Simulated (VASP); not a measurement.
# LaS (Pm-3m) in VASP: notebook

The runs below take LaS through single point, relaxation of cell and atoms, with PBEsol.

All numbers are computed with VASP 6.6.1; they aren't measurements. Logs are shortened: lines on timing, memory, paths and dates and some standing lists are left out, and cuts for length are marked.

### Step 1. The crystal as given

It takes space group Pm-3m (No. 221, cubic). Conventional cell: a = 3.275 Å, b = 3.275 Å, c = 3.275 Å, α = 90.00°, β = 90.00°, γ = 90.00°. La (site symmetry m-3m) has 8 S at 2.84 Å as nearest neighbours. S (site symmetry m-3m) has 8 La at 2.84 Å as nearest neighbours.

The cell was built by a generator and needn't be a form met in nature.

### Step 2. Single point, PBEsol

INCAR reads:

```
SYSTEM = LaS
PREC = Accurate ; ENCUT = 520
EDIFF = 1E-6 ; ISMEAR = 0
SIGMA = 0.1 ; LREAL = .FALSE.
LASPH = .TRUE. ; NELM = 100
ALGO = Normal ; ISIF = 2
LWAVE = .FALSE. ; LCHARG = .TRUE.
GGA = PS ; LELF = .TRUE.
LVHAR = .TRUE. ; NBANDS = 16
```

KPOINTS reads:

```
Automatic mesh
0
G
  12 12 12
  0 0 0
```

POSCAR reads:

```
LaS
1.0
    3.2745351057      0.0000000000      0.0000000000
    0.0000000000      3.2745351057      0.0000000000
    0.0000000000      0.0000000000      3.2745351057
La S
1 1
Direct
    0.0000000000      0.0000000000      0.0000000000
    0.5000000000      0.5000000000      0.5000000000
```

Potentials or basis: VASP PAW PBE potentials, release 64 (La, S).

The run is started by

```sh
cat potpaw_PBE.64/La/POTCAR potpaw_PBE.64/S/POTCAR > POTCAR
mpirun -np 1 vasp_std > vasp.out
```

OUTCAR:

```text
SYSTEM = LaS
   PREC = Accurate
   ENCUT = 520
   EDIFF = 1E-6
   ISMEAR = 0
   LREAL = .FALSE.
   LASPH = .TRUE.
   NELM = 100
   ISIF = 2
   GGA = PS

 ion  position               nearest neighbor table
   1  0.000  0.000  0.000-   2 2.84   2 2.84   2 2.84   2 2.84   2 2.84   2 2.84   2 2.84   2 2.84

   2  0.500  0.500  0.500-   1 2.84   1 2.84   1 2.84   1 2.84   1 2.84   1 2.84   1 2.84   1 2.84

  LATTYP: Found a simple cubic cell.
 ALAT       =     3.2745351057

  Lattice vectors:

 A1 = (   3.2745351057,   0.0000000000,   0.0000000000)
 A2 = (   0.0000000000,   3.2745351057,   0.0000000000)
 A3 = (   0.0000000000,   0.0000000000,   3.2745351057)

Analysis of symmetry for initial positions (statically):
=====================================================================
 Subroutine PRICEL returns:
 Original cell was already a primitive cell.

 Routine SETGRP: Setting up the symmetry group for a
 simple cubic supercell.

 Subroutine GETGRP returns: Found 48 space group operations
 (whereof 48 operations were pure point group operations)
 out of a pool of 48 trial point group operations.

The static configuration has the point symmetry O_h .

Analysis of symmetry for dynamics (positions and initial velocities):
=====================================================================
 Subroutine PRICEL returns:
 Original cell was already a primitive cell.

 Routine SETGRP: Setting up the symmetry group for a
 simple cubic supercell.

 Subroutine GETGRP returns: Found 48 space group operations
 (whereof 48 operations were pure point group operations)
 out of a pool of 48 trial point group operations.

The dynamic configuration has the point symmetry O_h .

 Subroutine INISYM returns: Found 48 space group operations
 (whereof 48 operations are pure point group operations),
 and found     1 'primitive' translations

----------------------------------------------------------------------------------------

                                     Primitive cell

  volume of cell :      35.1115

  direct lattice vectors                    reciprocal lattice vectors
     3.274535106  0.000000000  0.000000000     0.305386862  0.000000000  0.000000000
     0.000000000  3.274535106  0.000000000     0.000000000  0.305386862  0.000000000
     0.000000000  0.000000000  3.274535106     0.000000000  0.000000000  0.305386862

  length of vectors
     3.274535106  3.274535106  3.274535106     0.305386862  0.305386862  0.305386862

  position of ions in fractional coordinates (direct lattice)
     0.000000000  0.000000000  0.000000000
     0.500000000  0.500000000  0.500000000

[... 79 lines left out ...]
   NSW    =      0    number of steps for IOM
   IBRION =     -1    ionic relax: 0-MD 1-quasi-New 2-CG
   NFREE  =      0    steps in history (QN), initial steepest desc. (CG)
   ISIF   =      2    stress and relaxation
   ISYM   =      2    0-nonsym 1-usesym 2-fastsym
   POTIM  = 0.5000    time-step for ionic-motion
   TEBEG  =    0.0;   TEEND  =   0.0 temperature during run
   PSTRESS=    0.0 pullay stress
   NELECT =      17.0000    total number of electrons
   NUPDOWN=      -1.0000    fix difference up-down
   EMIN   =  10.00;   EMAX   =-10.00  energy-range for DOS
   EFERMI =   0.00;   METHOD = LEGACY
   ISMEAR =     0;   SIGMA  =   0.10  broadening in eV -4-tet -1-fermi 0-gaus
   EFERMI_NEDOS =   21; number of points for ismear=-14 and -15
   IALGO  =     38    algorithm
   IMIX   =      4    mixing-type and parameters
     AMIX     =   0.40;   BMIX     =  1.00
     AMIX_MAG =   1.60;   BMIX_MAG =  1.00
  volume/ion in A,a.u.               =      17.56       118.47
  Fermi-wavevector in a.u.,A,eV,Ry     =   1.285508  2.429258 22.484051  1.652531
  Thomas-Fermi vector in A             =   2.417638
   LORBIT       =      0    0 simple, 1 ext, 2 COOP (PROOUT), +10 PAW based schemes
   GGA     = PS    functional components
   LHFCALC =     F    Hartree Fock is set to
   AEXX    =    0.0000 exact exchange contribution
   IVDW    =     0    specifies the selected vdW correction
   LEPSILON=     F    determine dielectric tensor
   LRPA    =     F    only Hartree local field effects (RPA)
 non-spin polarized calculation
 Gauss-broadening in eV      SIGMA  =   0.10
  energy-cutoff  :      520.00
  volume of cell :       35.11
 maximum number of plane-waves:       968
   NGX = 13   NGY = 13   NGZ = 13

 number of electron      17.0000000 magnetization

 Free energy of the ion-electron system (eV)
  ---------------------------------------------------
  ext. energy  EPLUGINS =         0.00000000
  ---------------------------------------------------
  free energy    TOTEN  =       -12.98587648 eV

  energy without entropy =      -12.98139357  energy(sigma->0) =      -12.98363503

 E-fermi :  13.2594     XC(G=0): -12.0292

 val. band max:       13.2479502567   @ k =   0.4167   0.3333   0.0000
 cond. band min:      13.2711674736   @ k =   0.3333   0.2500   0.0000
 fundamental gap:      0.0232172168
 Fermi energy:        13.2594370135

 k-point     1 :       0.0000    0.0000    0.0000
  band No.  band energies     occupation
      1     -19.6633      2.00000
      2      -2.4970      2.00000
      3      -2.4970      2.00000
      4      -2.4970      2.00000
      5      -1.5127      2.00000
      6      10.6029      2.00000
[... 433 lines left out ...]
      3      -4.1521      2.00000
      4      -1.9024      2.00000
      5      -0.1687      2.00000
      6       8.2374      2.00000
[... 8 lines left out ...]
     15      16.0790      0.00000
     16      16.5103      0.00000

 [... further k-points ...]

------------------------ aborting loop because EDIFF is reached ----------------------------------------

  FORCE on cell =-STRESS in cart. coord.  units (eV):
  Direction    XX          YY          ZZ          XY          YZ          ZX
  --------------------------------------------------------------------------------------
  -------------------------------------------------------------------------------------
  Total        6.5661581      6.5661581      6.5661581     -0.0000000     -0.0000000      0.0000000
  in kB      299.6214955    299.6214955    299.6214955     -0.0000000     -0.0000000      0.0000000
  external PRESSURE =     299.6214955 kB  Pullay stress =       0.0000000 kB

 VOLUME and BASIS-vectors are now :
 -----------------------------------------------------------------------------
  energy-cutoff  :      520.00
  volume of cell :       35.11
      direct lattice vectors                 reciprocal lattice vectors
     3.274535106  0.000000000  0.000000000     0.305386862  0.000000000  0.000000000
     0.000000000  3.274535106  0.000000000     0.000000000  0.305386862  0.000000000
     0.000000000  0.000000000  3.274535106     0.000000000  0.000000000  0.305386862

 POSITION                                       TOTAL-FORCE (eV/Angst)
 -----------------------------------------------------------------------------------
      0.00000      0.00000      0.00000         0.000000      0.000000      0.000000
      1.63727      1.63727      1.63727         0.000000      0.000000      0.000000
 -----------------------------------------------------------------------------------
    total drift:                               -0.000000      0.000000     -0.000000

  FREE ENERGIE OF THE ION-ELECTRON SYSTEM (eV)
  ---------------------------------------------------
  free  energy   TOTEN  =       -12.9858764789 eV

  energy  without entropy=      -12.9813935718  energy(sigma->0) =      -12.98363503
```

OSZICAR:

```text
N       E                     dE             d eps       ncg     rms          rms(c)
DAV:   1     0.118939812169E+03    0.11894E+03   -0.62368E+03  2936   0.154E+03
DAV:   2    -0.572118463647E+00   -0.11951E+03   -0.10425E+03  3208   0.224E+02
DAV:   3    -0.123485456653E+02   -0.11776E+02   -0.11263E+02  3664   0.905E+01
DAV:   4    -0.130531188221E+02   -0.70457E+00   -0.69365E+00  4608   0.176E+01
DAV:   5    -0.130717657991E+02   -0.18647E-01   -0.18633E-01  3512   0.271E+00    0.789E+00
DAV:   6    -0.130118995244E+02    0.59866E-01   -0.65431E-02  4480   0.155E+00    0.483E+00
DAV:   7    -0.129850299356E+02    0.26870E-01   -0.23999E-02  3312   0.125E+00    0.365E-01
DAV:   8    -0.129853414604E+02   -0.31152E-03   -0.27676E-03  4592   0.422E-01    0.120E-01
DAV:   9    -0.129856238838E+02   -0.28242E-03   -0.99147E-04  3576   0.221E-01    0.989E-02
DAV:  10    -0.129857899824E+02   -0.16610E-03   -0.60171E-04  4416   0.144E-01    0.381E-02
DAV:  11    -0.129858650722E+02   -0.75090E-04   -0.42392E-04  3544   0.130E-01    0.146E-02
DAV:  12    -0.129858725720E+02   -0.74998E-05   -0.61545E-05  5216   0.649E-02    0.147E-02
DAV:  13    -0.129858736167E+02   -0.10447E-05   -0.37017E-06  3496   0.142E-02    0.865E-03
DAV:  14    -0.129858763375E+02   -0.27208E-05   -0.27600E-05  3840   0.334E-02    0.279E-03
DAV:  15    -0.129858764789E+02   -0.14135E-06   -0.22755E-06  3168   0.891E-03
   1 F= -.12985876E+02 E0= -.12983635E+02  d E =-.448291E-02
```

Wall time 27 s (1 thread of Intel Xeon Platinum 8259CL at 2.50GHz (Skylake/Cascade Lake), shared host); peak memory 0.19 GiB.

What came out:

```
Free energy            : -12.9859 eV
Pressure               : 30.0 GPa
Band gap on the k mesh : none (metal or under the smearing width)
```

Caveat: the pressure on the cell as given is tens of GPa; the PAW data sets were made with another functional, which shifts forces and pressure a little. The run has no spin-orbit coupling, so splittings on La are missing.

### Step 3. Relaxation of cell and atoms, PBEsol, target pressure 30 GPa, at which the enthalpy is minimised

INCAR reads:

```
SYSTEM = LaS
ALGO = Normal ; EDIFF = 1E-6
EDIFFG = -0.002 ; ENCUT = 600
GGA = PS ; IBRION = 2
ISIF = 3 ; ISMEAR = 0
LASPH = .True. ; LCHARG = .False.
LREAL = .False. ; LWAVE = .False.
NELM = 100 ; NSW = 100
PREC = Accurate ; PSTRESS = 300.0
SIGMA = 0.1
```

KPOINTS reads:

```
k-points
0
Gamma
  12 12 12
  0 0 0
```

POSCAR is that of step 2.

Potentials or basis: VASP PAW PBE potentials, release 64 (La, S).

The run is started by

```sh
cat potpaw_PBE.64/La/POTCAR potpaw_PBE.64/S/POTCAR > POTCAR
mpirun -np 1 vasp_std > vasp.out
```

Wall time 41 s (1 thread of Intel Xeon Platinum 8259CL at 2.50GHz (Skylake/Cascade Lake), shared host); peak memory 0.21 GiB.

It converged, with:

* Free energy: -12.9865 eV
* Pressure after relaxing: 30.0 GPa
* Band gap on the k mesh: none (metal or under the smearing width)

Final structure:
```yaml
crystal:
  lattice:
    - [3.27454, 0.00000, 0.00000]
    - [0.00000, 3.27454, 0.00000]
    - [0.00000, 0.00000, 3.27454]
  atoms:
    - { symbol: La, position: [0.00000, 0.00000, 0.00000] }
    - { symbol: S, position: [0.50000, 0.50000, 0.50000] }
```

Levels at points of the mesh, in eV from the Fermi level:
```
           k point  band 5  band 6  band 7  band 8  band 9  band 10  band 11  band 12
(0.00, 0.00, 0.00)  -14.77   -2.66   -2.66   -2.29   -2.29    -2.29     2.34     2.34
(0.50, 0.00, 0.00)  -11.80   -6.84   -3.89   -3.89   -0.93     0.66     2.20     2.35
(0.50, 0.50, 0.00)  -14.31   -4.04   -4.04   -2.72   -0.73     1.56     1.56     1.74
(0.50, 0.50, 0.50)  -13.13   -7.53   -7.53   -7.53    2.58     2.58     2.58     3.04
```

Caveat: the relaxation stopped at its first step, so nothing moved; the pressure on the cell as given is tens of GPa; the cell is relaxed towards a set pressure, so the enthalpy falls and the energy may rise; the PAW data sets were made with another functional, which shifts forces and pressure a little. The run has no spin-orbit coupling, so splittings on La are missing.

(Part 1 of 2 ends here.)
